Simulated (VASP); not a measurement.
Here is a VASP 6.6.1 calculation.

POSCAR

```
H8CS2O
1.0
    6.0384300000      0.0000000000      0.0000000000
    0.0000000000      6.0384300000      0.0000000000
    0.0000000000      0.0000000000      6.0384300000
C O H S
3 3 24 6
Direct
    0.9714445642      0.8361444945      0.5128650990
    0.6188529138      0.4200760794      0.8089188746
    0.0683952617      0.2081501317     -0.0825711319
    1.0848018442      0.6459626095      0.5138256136
    0.6055216339      0.3205137759      1.0228486544
    0.2193285341      0.2193119735     -0.2478458805
    1.0362627372      0.9390851596      0.3984976227
    1.0742693051      0.6146796435      0.6665639910
    0.7962997004      0.8146985226      0.4591259649
    0.9806522556      0.9158009615      0.6807233006
    0.4751069400      0.3646312038      0.7338662533
    0.6866023122      0.4052046641      1.1351791774
    0.6219331846      0.5854336309      0.8340578594
    0.7723033967      0.3841230254      0.7056801188
   -0.0875889925      0.2834180408     -0.1370223717
    0.3189570799      0.0929049438     -0.2373464626
    0.0593366156      0.0398779153     -0.0154179149
    0.1346707671      0.2986206680      0.0597009488
    0.3523432415      0.8208259432      0.7480918053
    0.2893467342      0.4917337785      0.7837964504
    0.5236626077     -0.0720054716      0.1791359675
    0.4368519632      0.2279069228      0.1662849449
    0.8865880701      0.6875959480     -0.0951903061
    0.6375663873      0.6720621089      0.0843596763
    0.3388132346      0.7202700040      0.4257232426
    0.3725140475      0.3793204525      0.4838012530
    0.9241640625      0.4593909344      0.2519197871
    0.8851804194      0.1479523651      0.2493860159
    0.6841513440      1.1158695224      0.6117152969
    0.6272325754      0.8083889355      0.6181904899
    0.2547847702      0.6883080536      0.8902645224
    0.3585700257      0.0418817474      0.2496509854
    0.8445572773      0.7301401192      0.1132247952
    0.4961554576      0.5544653163      0.4243321526
    0.9790293172      0.2877734775      0.3941918678
    0.6111522366      0.9731834268      0.7667390365
```

INCAR.step1

```
SYSTEM = H8CS2O
ALGO = Normal
EDIFF = 1E-4
ENCUT = 520
GGA = PE
ISMEAR = -1
LASPH = .TRUE.
LCHARG = .FALSE.
LREAL = Auto
LWAVE = .TRUE.
NBANDS = 69
NELM = 100
PREC = Accurate
SIGMA = 0.02
```

File INCAR.step2:

```
SYSTEM = H8CS2O
ALGO = Normal
EDIFF = 1E-6
ENCUT = 520
ISIF = 2
ISMEAR = -1
ISTART = 1
IVDW = 12
LASPH = .TRUE.
LCHARG = .TRUE.
LELF = .TRUE.
LMIXTAU = .TRUE.
LREAL = Auto
LVHAR = .TRUE.
LWAVE = .FALSE.
METAGGA = R2SCAN
NBANDS = 69
NELM = 100
PREC = Accurate
SIGMA = 0.02
VDW_A1 = 0.49484001
VDW_A2 = 5.73083694
VDW_S6 = 1.0
VDW_S8 = 0.78981345
```

The input KPOINTS:

```
k-points
0
G
  1 1 1
  0 0 0
```

Potentials or basis: VASP PAW PBE potentials, release 64 (C, O, H, S).

Run with:

```sh
$ cat potpaw_PBE.64/C/POTCAR potpaw_PBE.64/O/POTCAR potpaw_PBE.64/H/POTCAR potpaw_PBE.64/S/POTCAR > POTCAR
$ cp INCAR.step1 INCAR
$ mpirun -np 1 vasp_gam > vasp.out
$ cp INCAR.step2 INCAR
$ mpirun -np 1 vasp_gam > vasp.out
```

Q: Estimate the pressure.

A: 37.8 GPa.

Q: What does it give for the band gap on the k mesh?

A: 4.30 eV, direct.

Forces in eV/Å, atoms in the order of the input:
```
C   -2.021  1.215  1.903
C    2.532 -1.229  0.519
C   -0.371  0.622  1.428
O   -1.194 -0.342 -1.890
O    1.405  0.523 -0.869
O   -0.633  0.075 -1.478
H    1.177  1.460 -1.556
H    0.279 -1.249  1.442
H    1.031 -0.156  0.361
H   -0.067 -0.253 -1.287
H    0.177 -0.566 -0.258
H   -0.279 -0.306 -0.499
H   -0.413  1.684 -0.052
H   -1.401 -0.005  0.720
H    0.903 -0.817  0.360
H    0.819  0.064 -0.219
H   -0.393  0.365 -0.488
H   -0.398  0.263 -0.487
H   -0.077 -0.079 -0.459
H   -0.429  0.786  0.790
H    1.157 -0.500 -0.385
H   -0.079  0.490 -0.428
H    0.002  0.013  0.074
H   -0.546  0.460  0.452
H    0.580 -0.915 -0.146
H   -0.282  0.274 -0.337
H    0.371 -0.313  0.568
H   -0.042 -0.416  0.222
H    0.056 -0.280  0.070
H   -0.506  0.167  0.547
S   -0.188 -1.631  2.597
S   -1.419 -1.328  1.961
S    0.347  0.208 -0.433
S    0.699  0.617 -1.391
S   -1.246 -0.110 -0.456
S    0.448  1.209 -0.897
```

Caveat: the pressure on the cell as given is tens of GPa; the PAW data sets were made with another functional, which shifts forces and pressure a little. r2SCAN opens gaps a little over a GGA but as a rule still falls short of measured ones.

Timing: the r2SCAN+D3(BJ) single point behind this (36 atoms in its input) needed 96 s of wall time on one MPI rank of AMD EPYC 9R14 (Zen 4). The host was shared, so the time is rough.
